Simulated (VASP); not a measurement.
# CoP (Fm-3m) in VASP: single point with PBE

Aim: the single point of CoP with PBE.

All numbers are computed with VASP 6.6.1; they aren't measurements. Logs are shortened: lines on timing, memory, paths and dates and some standing lists are left out, and cuts for length are marked.

### Step 1. The cell of the first run

It takes space group Fm-3m (No. 225, cubic). The conventional cell has a = 4.915 Å, b = 4.915 Å, c = 4.915 Å, α = 90.00°, β = 90.00°, γ = 90.00°. Within 3.2 Å of Co (site symmetry m-3m) lie 6 P at 2.46 Å. Within 3.2 Å of P (site symmetry m-3m) lie 6 Co at 2.46 Å.

### Step 2. Single point, PBE, collinear spin, ferromagnetic start

Contents of INCAR:

```
PREC     = Accurate       # precision mode
ENCUT    = 600            # plane-wave cutoff, eV
EDIFF    = 1E-6           # SCF threshold, eV
ISMEAR   = -1             # smearing method
SIGMA    = 0.0961         # smearing width, eV
LREAL    = F              # projectors in reciprocal space
LASPH    = T              # aspherical terms in the spheres
NELM     = 200            # most SCF steps
ALGO     = Normal         # electronic algorithm
ISIF     = 2              # what is computed and relaxed
LWAVE    = F              # write WAVECAR
LCHARG   = F              # write CHGCAR
ISPIN    = 2              # spin polarisation
MAGMOM   = 4 4 0 0        # initial moments
LORBIT   = 11             # projections on sites
LMAXMIX  = 4              # l up to which the mixer works
GGA      = PE             # functional
NBANDS   = 26             # bands
GGA_COMPAT= F
```

Contents of KPOINTS:

```
Automatic mesh
0
Gamma
  6 6 6
  0.5 0.5 0.5
```

Contents of POSCAR:

```
CoP
1.0
    4.9153474400      2.4576737200      2.4576737200
    2.4576737200      4.9153474400      2.4576737200
    2.4576737200      2.4576737200      4.9153474400
Co P
2 2
Direct
    0.0000000000      0.0000000000      0.0000000000
    0.5000000000      0.5000000000      0.5000000000
    0.2500000000      0.2500000000      0.2500000000
    0.7500000000      0.7500000000      0.7500000000
```

Potentials or basis: VASP PAW PBE potentials, release 64 (Co, P).

The run is started by

```
$ cat potpaw_PBE.64/Co/POTCAR potpaw_PBE.64/P/POTCAR > POTCAR
$ mpirun -np 1 vasp_std > vasp.out
```

OUTCAR:

```text
PREC = Accurate
   ENCUT = 600
   EDIFF = 1E-6
   ISMEAR = -1
   LREAL = F
   LASPH = T
   NELM = 200
   ISIF = 2
   ISPIN = 2
   LORBIT = 11
   GGA = PE

 ion  position               nearest neighbor table
   1  0.000  0.000  0.000-   4 2.46   4 2.46   4 2.46   3 2.46   3 2.46   3 2.46
   2  0.500  0.500  0.500-   3 2.46   3 2.46   3 2.46   4 2.46   4 2.46   4 2.46
   3  0.250  0.250  0.250-   1 2.46   1 2.46   1 2.46   2 2.46   2 2.46   2 2.46
   4  0.750  0.750  0.750-   2 2.46   2 2.46   2 2.46   1 2.46   1 2.46   1 2.46

  LATTYP: Found a trigonal (rhomboedric) cell.
 ALAT       =     6.0200465682
 COS(alpha) =     0.8333333333

  Lattice vectors:

 A1 = (   4.9153474400,   2.4576737200,   2.4576737200)
 A2 = (   2.4576737200,   4.9153474400,   2.4576737200)
 A3 = (   2.4576737200,   2.4576737200,   4.9153474400)

Analysis of symmetry for initial positions (statically):
=====================================================================
 Subroutine PRICEL returns following result:

  LATTYP: Found a face centered cubic cell.
 ALAT       =     4.9153474400

  Lattice vectors:

 A1 = (   0.0000000000,  -2.4576737200,   2.4576737200)
 A2 = (  -2.4576737200,  -0.0000000000,   2.4576737200)
 A3 = (  -2.4576737200,  -2.4576737200,   0.0000000000)

   2 primitive cells build up your supercell.

 Routine SETGRP: Setting up the symmetry group for a
 trigonal (rhombohedral) supercell.

 Subroutine GETGRP returns: Found 12 space group operations
 (whereof 12 operations were pure point group operations)
 out of a pool of 12 trial point group operations.

The static configuration has the point symmetry D_3d.

Analysis of symmetry for dynamics (positions and initial velocities):
=====================================================================
 Subroutine PRICEL returns following result:

  LATTYP: Found a face centered cubic cell.
 ALAT       =     4.9153474400

  Lattice vectors:

 A1 = (   0.0000000000,  -2.4576737200,   2.4576737200)
 A2 = (  -2.4576737200,  -0.0000000000,   2.4576737200)
 A3 = (  -2.4576737200,  -2.4576737200,   0.0000000000)

   2 primitive cells build up your supercell.

 Routine SETGRP: Setting up the symmetry group for a
 trigonal (rhombohedral) supercell.

 Subroutine GETGRP returns: Found 12 space group operations
 (whereof 12 operations were pure point group operations)
 out of a pool of 12 trial point group operations.

The dynamic configuration has the point symmetry D_3d.

Analysis of structural, dynamic, and magnetic symmetry:
=====================================================================
 Subroutine PRICEL returns following result:

  LATTYP: Found a face centered cubic cell.
 ALAT       =     4.9153474400

  Lattice vectors:

 A1 = (   0.0000000000,  -2.4576737200,   2.4576737200)
 A2 = (  -2.4576737200,  -0.0000000000,   2.4576737200)
 A3 = (  -2.4576737200,  -2.4576737200,   0.0000000000)

   2 primitive cells build up your supercell.

 Routine SETGRP: Setting up the symmetry group for a
 trigonal (rhombohedral) supercell.

 Subroutine GETGRP returns: Found 12 space group operations
 (whereof 12 operations were pure point group operations)
 out of a pool of 12 trial point group operations.

The overall configuration has the point symmetry D_3d.

 Subroutine INISYM returns: Found 12 space group operations
 (whereof 12 operations are pure point group operations),
 and found     2 'primitive' translations

----------------------------------------------------------------------------------------

                                     Primitive cell

  volume of cell :      29.6895

  direct lattice vectors                    reciprocal lattice vectors
     0.000000000 -2.457673720  2.457673720     0.203444418 -0.203444418  0.203444418
    -2.457673720 -0.000000000  2.457673720    -0.203444418  0.203444418  0.203444418
    -2.457673720 -2.457673720  0.000000000    -0.203444418 -0.203444418 -0.203444418

  length of vectors
     3.475675507  3.475675507  3.475675507     0.352376069  0.352376069  0.352376069

  position of ions in fractional coordinates (direct lattice)
     0.000000000  0.000000000  0.000000000
     0.500000000  0.500000000  0.500000000

  ion indices of the primitive-cell ions
   primitive index   ion index
                 1           1
                 2           3

----------------------------------------------------------------------------------------

 KPOINTS: Automatic mesh

Automatic generation of k-mesh.
 Grid dimensions read from file:
 generate k-points for:    6    6    6

 Generating k-lattice:

  Cartesian coordinates                     Fractional coordinates (reciprocal lattice)
     0.050861105 -0.016953702 -0.016953702     0.166666667  0.000000000  0.000000000
    -0.016953702  0.050861105 -0.016953702     0.000000000  0.166666667  0.000000000
    -0.016953702 -0.016953702  0.050861105     0.000000000  0.000000000  0.166666667

  Length of vectors
     0.056229067  0.056229067  0.056229067

  Shift w.r.t. Gamma in fractional coordinates (k-lattice)
     0.500000000  0.500000000  0.500000000

 Subroutine IBZKPT returns following result:
 ===========================================

 Found     28 irreducible k-points:

 Following reciprocal coordinates:
            Coordinates               Weight
  0.083333  0.083333  0.083333      2.000000
  0.250000  0.083333  0.083333      6.000000
  0.416667  0.083333  0.083333      6.000000
 -0.416667  0.083333  0.083333      6.000000
 -0.250000  0.083333  0.083333      6.000000
 -0.083333  0.083333  0.083333      6.000000
[... 16 lines left out ...]
  0.416667  0.416667  0.250000      6.000000
 -0.416667  0.416667  0.250000     12.000000
 [... further k-points ...]
   k-points           NKPTS =     28   k-points in BZ     NKDIM =     28   number of bands    NBANDS=     26
   number of dos      NEDOS =    301   number of ions     NIONS =      4
   total plane-waves  NPLWV = 110592
   dimension x,y,z NGX =    48 NGY =   48 NGZ =   48
   dimension x,y,z NGXF=    96 NGYF=   96 NGZF=   96
   ions per type =               2   2
   NGX,Y,Z   is equivalent  to a cutoff of  13.26, 13.26, 13.26 a.u.
   NGXF,Y,Z  is equivalent  to a cutoff of  26.51, 26.51, 26.51 a.u.
 SYSTEM =  unknown system
   PREC   = accura    normal or accurate (medium, high low for compatibility)
   ISTART =      0    job   : 0-new  1-cont  2-samecut
   ICHARG =      2    charge: 1-file 2-atom 10-const
   ISPIN  =      2    spin polarized calculation?
   LNONCOLLINEAR =      F non collinear calculations
   LSORBIT =      F    spin-orbit coupling
   LASPH  =      T    aspherical Exc in radial PAW
   ENCUT  =  600.0 eV  44.10 Ry    6.64 a.u.  12.02 12.02 12.02*2*pi/ulx,y,z
   NELM   =    200;   NELMIN=  2; NELMDL= -5     # of ELM steps
   EDIFF  = 0.1E-05   stopping-criterion for ELM
   LREAL  =      F    real-space projection
   EDIFFG = 0.1E-04   stopping-criterion for IOM
   NSW    =      0    number of steps for IOM
   IBRION =     -1    ionic relax: 0-MD 1-quasi-New 2-CG
   NFREE  =      0    steps in history (QN), initial steepest desc. (CG)
   ISIF   =      2    stress and relaxation
   ISYM   =      2    0-nonsym 1-usesym 2-fastsym
   POTIM  = 0.5000    time-step for ionic-motion
   TEBEG  =    0.0;   TEEND  =   0.0 temperature during run
   PSTRESS=    0.0 pullay stress
   NELECT =      28.0000    total number of electrons
   NUPDOWN=      -1.0000    fix difference up-down
   EMIN   =  10.00;   EMAX   =-10.00  energy-range for DOS
   EFERMI =   0.00;   METHOD = LEGACY
   ISMEAR =    -1;   SIGMA  =   0.10  broadening in eV -4-tet -1-fermi 0-gaus
   EFERMI_NEDOS =   21; number of points for ismear=-14 and -15
   IALGO  =     38    algorithm
   IMIX   =      4    mixing-type and parameters
     AMIX     =   0.40;   BMIX     =  1.00
     AMIX_MAG =   1.60;   BMIX_MAG =  1.00
  volume/ion in A,a.u.               =      14.84       100.18
  Fermi-wavevector in a.u.,A,eV,Ry     =   1.274236  2.407957 22.091480  1.623678
  Thomas-Fermi vector in A             =   2.407015
   LORBIT       =     11    0 simple, 1 ext, 2 COOP (PROOUT), +10 PAW based schemes
   GGA     = PE    functional components
   LHFCALC =     F    Hartree Fock is set to
   AEXX    =    0.0000 exact exchange contribution
   IVDW    =     0    specifies the selected vdW correction
   LEPSILON=     F    determine dielectric tensor
   LRPA    =     F    only Hartree local field effects (RPA)
 spin polarized calculation
  energy-cutoff  :      600.00
  volume of cell :       59.38
 maximum number of plane-waves:      1998
   NGX = 25   NGY = 25   NGZ = 25

 number of electron      27.9999994 magnetization       1.4561819

 Free energy of the ion-electron system (eV)
  ---------------------------------------------------
  ext. energy  EPLUGINS =         0.00000000
  ---------------------------------------------------
  free energy    TOTEN  =       -24.36640881 eV

  energy without entropy =      -24.18543689  energy(sigma->0) =      -24.27592285

 E-fermi :   7.5443     XC(G=0): -11.3987

 val. band max:        7.5439277717   @ k =  -0.4167   0.2500   0.0833
 cond. band min:       7.5507306289   @ k =   0.4167   0.0833   0.0833
 fundamental gap:      0.0068028572
 Fermi energy:         7.5442540437

 spin component 1

 k-point     1 :       0.0833    0.0833    0.0833
  band No.  band energies     occupation
      1      -5.1654      1.00000
      2      -2.6952      1.00000
      3       1.3321      1.00000
      4       4.3393      1.00000
      5       4.3393      1.00000
      6       5.6823      1.00000
[... 18 lines left out ...]
     25      17.4460      0.00000
     26      19.9849      0.00000

 k-point     2 :       0.2500    0.0833    0.0833
  band No.  band energies     occupation
      1      -4.7391      1.00000
      2      -2.6354      1.00000
      3       1.8854      1.00000
      4       4.1054      1.00000
      5       4.3917      1.00000
      6       4.8162      1.00000
[... 630 lines left out ...]
 k-point    24 :      -0.4167    0.4167    0.2500
  band No.  band energies     occupation
      1      -3.5383      1.00000
      2      -3.0747      1.00000
      3       2.9230      1.00000
      4       3.2613      1.00000
      5       4.4039      1.00000
      6       4.6113      1.00000
[... 18 lines left out ...]
     25      18.0632      0.00000
     26      19.4469      0.00000

 [... further k-points ...]

 spin component 2

 k-point     1 :       0.0833    0.0833    0.0833
  band No.  band energies     occupation
      1      -5.1364      1.00000
      2      -2.6792      1.00000
      3       1.4165      1.00000
      4       4.7579      1.00000
      5       4.7579      1.00000
      6       6.3042      1.00000
[... 18 lines left out ...]
     25      17.5600      0.00000
     26      19.9937      0.00000

 k-point     2 :       0.2500    0.0833    0.0833
  band No.  band energies     occupation
      1      -4.7110      1.00000
      2      -2.6130      1.00000
      3       1.9786      1.00000
      4       4.3885      1.00000
      5       4.8055      1.00000
      6       5.2548      1.00000
[... 630 lines left out ...]
 k-point    24 :      -0.4167    0.4167    0.2500
  band No.  band energies     occupation
      1      -3.5110      1.00000
      2      -3.0459      1.00000
      3       3.0817      1.00000
      4       3.4466      1.00000
      5       4.6352      1.00000
      6       4.9283      1.00000
[... 18 lines left out ...]
     25      18.1422      0.00000
     26      19.5132      0.00000

 [... further k-points ...]

------------------------ aborting loop because EDIFF is reached ----------------------------------------

  FORCE on cell =-STRESS in cart. coord.  units (eV):
  Direction    XX          YY          ZZ          XY          YZ          ZX
  --------------------------------------------------------------------------------------
  -------------------------------------------------------------------------------------
  Total       -7.1297818     -7.1297818     -7.1297818      0.0168065      0.0168065      0.0168065
  in kB     -192.3774453   -192.3774453   -192.3774453      0.4534761      0.4534761      0.4534761
  external PRESSURE =    -192.3774453 kB  Pullay stress =       0.0000000 kB

 VOLUME and BASIS-vectors are now :
 -----------------------------------------------------------------------------
  energy-cutoff  :      600.00
  volume of cell :       59.38
      direct lattice vectors                 reciprocal lattice vectors
     4.915347440  2.457673720  2.457673720     0.305166627 -0.101722209 -0.101722209
     2.457673720  4.915347440  2.457673720    -0.101722209  0.305166627 -0.101722209
     2.457673720  2.457673720  4.915347440    -0.101722209 -0.101722209  0.305166627

 POSITION                                       TOTAL-FORCE (eV/Angst)
 -----------------------------------------------------------------------------------
      0.00000      0.00000      0.00000        -0.000000     -0.000000      0.000000
      4.91535      4.91535      4.91535         0.000000     -0.000000      0.000000
      2.45767      2.45767      2.45767         0.000000      0.000000      0.000000
      7.37302      7.37302      7.37302         0.000000      0.000000     -0.000000
 -----------------------------------------------------------------------------------
    total drift:                                0.000000     -0.000000     -0.000000

  FREE ENERGIE OF THE ION-ELECTRON SYSTEM (eV)
  ---------------------------------------------------
  free  energy   TOTEN  =       -24.3664088055 eV

  energy  without entropy=      -24.1854368934  energy(sigma->0) =      -24.27592285

 total charge

# of ion       s       p       d       tot
------------------------------------------
    1        0.386   0.344   7.355   8.084
    2        0.386   0.344   7.355   8.084
    3        1.051   1.334   0.000   2.385
    4        1.051   1.334   0.000   2.385
--------------------------------------------------
tot          2.874   3.355  14.710  20.939

 magnetization (x)

# of ion       s       p       d       tot
------------------------------------------
    1        0.026   0.011   0.676   0.713
    2        0.026   0.011   0.676   0.713
    3        0.011  -0.006   0.000   0.005
    4        0.011  -0.006   0.000   0.005
--------------------------------------------------
tot          0.076   0.009   1.353   1.437
```

It took 7.7 min on 1 thread of Intel Xeon 8481C, shared host; peak memory 0.44 GiB.

Results:

```yaml
Free_energy: -24.3664 eV
Pressure: -19.2 GPa
Net_moment: 1.46 μB per cell
Site_moments: Co +0.71; P +0.01 μB
Valence_electrons_inside_the_program's_atomic_spheres: Co 8.08; P 2.38
```

Caveat: the cell stands under tension.
